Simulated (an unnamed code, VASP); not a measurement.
# Cross-check of InTe2 between VASP and the unnamed code, part 2 of 2

Wanted: the spread between two codes on one cell, functional and k mesh. The cell is generated by rule, not measured, and may not be a known phase. The cell is taken from a series of runs on this material, whose earlier steps may have relaxed, scaled, displaced or heated it; both programs get it as it stands.

VASP 6.6.1 and the unnamed code.

So far: Set-up; VASP: zone-centre phonons, PBEsol.

The structure was built from a prototype and need not be the compound's stable phase.

## Step 3: unnamed code: zone-centre phonons, PBEsol

Level of this step: the unnamed code beside VASP: Kohn-Sham DFT, plane waves, PBEsol (unnamed code).

The unnamed code runs on its default PAW (the set named soft_2) files.

The same cell, functional, mesh and smearing now go to the unnamed code, which takes its cutoff from its data sets.

input.yaml reads:

```yaml
crystal:
  lattice:
    - [0.0, 3.6280800519, 3.6280800519]
    - [3.6280800519, 0.0, 3.6280800519]
    - [3.6280800519, 3.6280800519, 0.0]
  atoms:
    - { symbol: In, position: [0.0, 0.0, 0.0] }
    - { symbol: Te, position: [0.75, 0.75, 0.75] }
    - { symbol: Te, position: [0.25, 0.25, 0.25] }
kpoints:
  mp_grid: { grid: [10, 10, 10] }
hamiltonian:
  xc: pbesol
scf:
  occupations: { method: methfessel_paxton, width: 0.15 }
output:
  eigenvalues: true
phonons:
  method: dfpt
  qmesh: [2, 2, 2]
  temperatures: { t_max: 1000, t_step: 50 }
  qpath:
    path:
      - [[0.0, 0.0, 0.0], [0.5, 0.0, 0.5], [0.625, 0.25, 0.625]]
      - [[0.375, 0.375, 0.75], [0.0, 0.0, 0.0], [0.5, 0.5, 0.5], [0.5, 0.25, 0.75], [0.5, 0.0, 0.5]]
    npoints: 10
```

Started as:

```bash
$ dft run input.yaml --threads 4 --pin off --max-ram 8192MiB --backend cpu --events-out ev --progress --plain --runs-dir out
```

Numbers of over 12 decimals in the logs are rounded to 6 here.

The log of the run:

```text
Engine: dft, aarch64-unknown-linux-gnu
Pseudopotentials: kind: paw
Pseudopotential: In, paw, valence charge 13, recommended cutoff 420 eV (normal), In.paw
Pseudopotential: Te, paw, valence charge 16, recommended cutoff 420 eV (normal), Te.paw
Functional definition: PBEsol
  exchange = pbesol_x
  correlation = pbesol_c
Crystal: 3 atoms, lattice volume = 95.513 Å³
Basis set: ecut = 420 eV, 1893 PW (Γ), exchange–correlation on 72×72×72 points (8 copies of the dense FFT grid, shifted against one another)
Bands: 27, of which v1, the nominal top of the filled ones, is band 23 counted from 1 (22 counted from 0)
Symmetry: 48 space group operations
k-points: 47 of 1000
Non-local potential: In, projectors of the file, l = 0: 2, l = 1: 2, l = 2: 2, l = 3: 2
Non-local potential: Te, projectors of the file, l = 0: 2, l = 1: 2, l = 2: 2, l = 3: 2
PAW form: soft (Blöchl's): semilocal exchange-correlation on the pseudo side does not see the compensation charge
PAW frozen core: In, regenerated for the run's functional, and the local potential with it (the file was generated under x = pbe(κ = 0.804, μ = 0.219515), c = pbe(β = 0.066725))
PAW frozen core: Te, regenerated for the run's functional, and the local potential with it (the file was generated under x = pbe(κ = 0.804, μ = 0.219515), c = pbe(β = 0.066725))
PAW one-centre angular grid: In, 590 points (default); XC on 64 Gauss nodes
PAW one-centre angular grid: Te, 590 points (default); XC on 64 Gauss nodes
Initial density: superposition of atomic densities (neutral atoms: chi_scale 0, normalization atom), corrected by the library's trained network
Initial wavefunctions: pseudopotential atomic-orbital guess
Functional: x = pbesol(κ = 0.804, μ = 0.123457), c = pbesol(β = 0.046)
SCF iter   1: F=—  HF=-19327.943351 eV  |F-HF|=—  |Δ(HF+E_count)|=         —  Δρ=2.03e-3  dr2=4.39e-3  ethr=1.77e-3  ⟨swp⟩=6.1  Hψ=5447  notcnv=0
preconditioner: auto → LDOS  [metal: Δε(μ)=0.020 eV  Ē_g=11.654 eV  σ=0.150 eV  W_gap=0.11  n_scr=14 (ndim 8)  ℏωp=19.0 eV  f_vac=0.064  D(μ)=2.91/eV (n_scr^D=14)  β→1.0]
SCF iter   2: F=—  HF=-19327.939952 eV  |F-HF|=—  |Δ(HF+E_count)|=   3.40e-3  S|Δr|=    0.00e0  Δρ=9.13e-4  dr2=5.20e-4  ethr=9.75e-6  ⟨swp⟩=2.0  Hψ=2265  notcnv=0
SCF iter   3: F=—  HF=-19327.939845 eV  |F-HF|=—  |Δ(HF+E_count)|=   1.07e-4  S|Δr|=    0.00e0  Δρ=3.43e-4  dr2=1.32e-4  ethr=1.15e-6  ⟨swp⟩=2.0  Hψ=1803  notcnv=0
SCF iter   4: F=—  HF=-19327.939810 eV  |F-HF|=—  |Δ(HF+E_count)|=   3.50e-5  S|Δr|=    0.00e0  Δρ=9.64e-5  dr2=1.35e-5  ethr=2.93e-7  ⟨swp⟩=2.0  Hψ=1749  notcnv=0
SCF iter   5: F=—  HF=-19327.939808 eV  |F-HF|=—  |Δ(HF+E_count)|=   1.79e-6  S|Δr|=    0.00e0  Δρ=2.25e-5  dr2=8.23e-7  ethr=3.00e-8  ⟨swp⟩=2.0  Hψ=1858  notcnv=0
SCF iter   6: F=—  HF=-19327.939809 eV  |F-HF|=—  |Δ(HF+E_count)|=   4.19e-7  S|Δr|=    0.00e0  Δρ=7.97e-6  dr2=3.75e-8  ethr=1.83e-9  ⟨swp⟩=2.6  Hψ=2421  notcnv=0
SCF iter   7: F=—  HF=-19327.939809 eV  |F-HF|=—  |Δ(HF+E_count)|=   2.66e-8  S|Δr|=    0.00e0  Δρ=2.11e-6  dr2=2.70e-9  ethr=8.32e-11  ⟨swp⟩=2.0  Hψ=2311  notcnv=0
SCF iter   8: F=—  HF=-19327.939809 eV  |F-HF|=—  |Δ(HF+E_count)|=   1.58e-9  S|Δr|=    0.00e0  Δρ=7.46e-7  dr2=3.44e-10  ethr=6.00e-12  ⟨swp⟩=2.0  Hψ=2339  notcnv=0
SCF iter   9: F=—  HF=-19327.939809 eV  |F-HF|=—  |Δ(HF+E_count)|=  3.24e-10  S|Δr|=    0.00e0  Δρ=1.59e-7  dr2=1.62e-11  ethr=1.00e-12  ⟨swp⟩=2.0  Hψ=2331  notcnv=0
SCF iter  10: F=-19327.939809 eV  HF=-19327.939809 eV  |F-HF|=7.28e-12  |Δ(HF+E_count)|=  1.09e-11  S|Δr|=    0.00e0  Δρ=1.86e-8  dr2=2.12e-13  ethr=1.00e-12  ⟨swp⟩=6.0  Hψ=5507  notcnv=0
SCF 1 converged in 10 iterations: F = -19327.939809 eV  dr2 = 2.12e-13
  greatest PAW one-centre occupation: 0.998 electrons in one spin orbital (limit 2), on the Te atom at site 2 (counted from 0), in its partial waves of l = 2
phonons: the bands overlap, so this run is a metal and interpolates without the dipole-dipole term. If the crystal is really an insulator or semiconductor, its LO-TO splitting is missing
NSCF: frozen V_eff on 47 k-points
NSCF: frozen V_eff on 102 k-points
DFPT response loops at q = (0, 0, 0) (fractional): preconditioner auto → Kerker (q_TF=auto, 2.407 Å⁻¹) (partly filled bands, converged f_vac=0.065); β = 1.00, the filter's whole step (`scf.mixing.beta` (0.50) is not read by the response loops under this deck's `scf.mixing.preconditioner`; to damp them name `kerker` or `kerker_dos`, under which they read `scf.mixing.beta`, and type it under 1.00, their step now; both keys bind the ground state too); Broyden in place of MSR1
NSCF: frozen V_eff on 564 k-points
DFPT response loops at q = (0, 0, -0.5) (fractional): mixed as the last ones told, above
NSCF: frozen V_eff on 342 k-points
DFPT response loops at q = (0, -0.5, -0.5) (fractional): mixed as the last ones told, above
SCF converged after 10 iterations
Stability not checked: this state was not tested for a lower state beside it, because cold or Methfessel-Paxton smearing, or corrected tetrahedra, fill the levels in a way that the test cannot read (fill_not_monotonic; see scf.lower_state_search)
Free energy (F): -19327.939809 eV
Harris-Foulkes:  -19327.939809 eV  (|F-HF|=7.28e-12)
Internal energy: -19327.939138 eV  (E = F + TS)
E sigma→0 (E₀):  -19327.939641 eV
Entropy (-TS):   -0.000671 eV (-0.224 meV/atom)
Fermi energy:    8.710918 eV
--- Per-component energies (eV) ---
  E_band       = -567.249600
  E_kinetic    = 603.300465
  E_local      = -3763.828523  (includes V_loc(G=0)·N_el)
  E_nonlocal   = -247.481382
  E_hartree    = 2104.692155
  E_xc         = -459.676976
  E_vxc        = -307.356855  (∫ρ·V_xc dr)
  E_paw        = -13252.238923  (= ΣΔE_a)
  E_vpaw       = -1061.267242  (= ΣTr[D̂ρ^β])
  E_aug_tail   = -0.000336  (compensation charges beyond the density's cutoff)
  E_ewald      = -4313.691151
  E_core_change = 0.985533  (= ΣΔE_core)
  E_smearing   = -0.000671  (= −TS)
  E_closure    = -0.000000  (closes the sum)
  Σ components = -19327.939809   (vs F -19327.939809, Δ=0.00e0)
--- Band table (eV; the first three rows and the last of 47) ---
  k-point 0: bands = [... 19 lower, 5.9345, 6.5165, 7.6503, 7.6503, 7.6503, 10.6079, 10.6079, 10.6079]
  k-point 1: bands = [... 19 lower, 5.9077, 6.1853, 7.5700, 7.5700, 8.4125, 10.6964, 10.7129, 10.7129]
  k-point 2: bands = [... 19 lower, 5.8516, 6.1639, 7.3479, 7.3479, 9.2635, 11.0679, 11.0679, 11.3100]
  k-point 46: bands = [... 19 lower, 5.5896, 6.9239, 8.6646, 9.4488, 9.6299, 11.8421, 13.3036, 13.7369]
--- Phonons (Γ-DFPT): 2 representative perturbations + reference (Σ response iterations 6) ---
  ASR residual: 3.276e-5 → 0.000e0 eV/Å²; symmetrization residual: 6.602e-5 eV/Å²
  ASR residual per site (eV/Å²): 1.17e-5 3.28e-5 3.28e-5
  Γ frequencies (cm⁻¹): -32.22 -32.22 -32.22 0.00 0.00 0.00 80.21 80.21 80.21
--- Phonons (arbitrary-q DFPT): 3 irreducible q on the 2×2×2 mesh ---
  q = [0.0000, 0.0000, 0.0000] (star 1, of the zone-centre solve; hermiticity 7.05e-5, symmetrization 1.91e-11): -32.22 -32.22 -32.22 -0.00 0.00 0.00 80.21 80.21 80.21
  q = [0.0000, 0.0000, -0.5000] (star 4, 2 solved perturbations on 282 of 1000 k-point pairs; hermiticity 1.36e-5, symmetrization 1.47e-6): -58.27 -40.38 -40.38 -33.71 41.07 41.07 83.68 83.68 88.29
  q = [0.0000, -0.5000, -0.5000] (star 3, 4 solved perturbations in 546 linear systems a pass and spin channel, the states on 171 of 1000 k-point pairs; hermiticity 6.78e-5, symmetrization 6.40e-9): -84.44 -60.39 -60.39 -30.07 -30.07 48.86 69.42 96.38 96.38
  sum rule: each row above includes the acoustic sum rule's correction from the zone centre's row sums; it moved no ω² by more than (0.26 cm⁻¹)²
  mesh force constants: q→R imaginary residual 6.68e-17; ASR residual 3.276e-5 → 0.000e0 eV/Å²; symmetrization residual 8.882e-16 eV/Å²
  interpolated dispersion: 62 rows × 9 modes
  density of states and harmonic sums: on the 16×16×16 q-mesh, interpolated from the force constants of a 2×2×2 supercell (no non-analytic term)
  largest difference from the sums on the solved wave vectors: F 1.20e-1 eV, S 1.43e-4 and C_V 2.57e-5 eV/K
  zero-point energy: 0.019241 eV/cell   skipped modes (ω ≤ 0): 626, of them read as no rigid motion or as one in doubt: 623 (4.356e0 modes/cell left out, lowest -84.44 cm⁻¹)   left out of the sums: 4.84e-1 of the cell's modes: C_V's classical limit lies that fraction below 3 k_B per atom; for a crystal, a wire or a layer, F and S can be off by more, and a phonons.interpolated_qmesh denser along its periods is the remedy for the sampling
```

It took 1.9 min on 4 threads of Arm Neoverse V1, shared host; peak memory 2 GiB.

## Step 4: Side by side

Known differences besides the potentials themselves: VASP's run holds the zone centre alone; the data sets hold 45 valence electrons in the unnamed code (on its default PAW (the set named soft_2) files) and 25 in VASP; the cutoff is 420 eV in the unnamed code and 500 eV in VASP; the unnamed code makes its cores anew for this functional, VASP keeps those of its PBE data sets. Total energies have different zeros and are not compared.

Compared:

```tsv
quantity	unnamed code	VASP	difference
optical mode 1 to 3 (imaginary, printed as negative) (cm⁻¹)	-32.2	-29.0	-3.3
optical mode 4 to 6 (cm⁻¹)	80.2	80.1	+0.09 %
```

Modes are paired by rising frequency, not by their patterns, so a pair may set unlike modes beside each other; they are those without the splitting of longitudinal modes.

## Step 5: Outcome

```yaml
r_m_s_difference_of_the_optical_zone_centre_modes_each_program_s_sorted_by_frequency_zone_centre_phonons_pbesol: 2.3 cm⁻¹
```

**Reading.** The r.m.s. difference of the optical zone-centre modes, each program's sorted by frequency is 2.3 cm⁻¹ (zone-centre phonons, PBEsol). The data sets hold unlike numbers of valence electrons (45 in the unnamed code and 25 in VASP), so part of the differences may come from the potentials. How closely two codes agree says nothing of how well the functional describes the real material.

[Lines on the potential files, build, host, timing and source positions are cut from VASP's logs without a mark.]

[Logs are printed without paths, hosts, clocks, repeated set-up lines and the standing remarks that a program may print on its own settings, such as how far it seeks lower states.]

[Hosts, paths, dates, database ids (printed as entryN), source tags and the programs' standing remarks are cut or masked in the printed files.]

[VASP runs that did not converge can be left out without a line of their own.]
